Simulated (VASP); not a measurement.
```
EuS
1.0
    0.00000     2.99934     2.99934
    2.99934     0.00000     2.99934
    2.99934     2.99934     0.00000
Eu S
1 1
Direct
  0.00000   0.00000   0.00000
  0.50000   0.50000   0.50000
```

Computed with vdW-DF2, VASP's PBE PAW potentials (set 64) (plane waves; VASP). Run with 520 eV cut-off, Gaussian smearing of 0.050 eV, potentials Eu_2 S.

The 4f electrons are frozen in the core of the lanthanide potential, so 4f levels, which can set the real gap, and their magnetism are missing.

Task: What does the run give for the band gap (along the path) with the smallest direct gap where there is one?

Result: 
* **band gap (along the path)**: 2.23 eV
* **smallest direct gap (along the path)**: 2.64 eV

The compound is EuS in the rock salt structure. It was relaxed first.
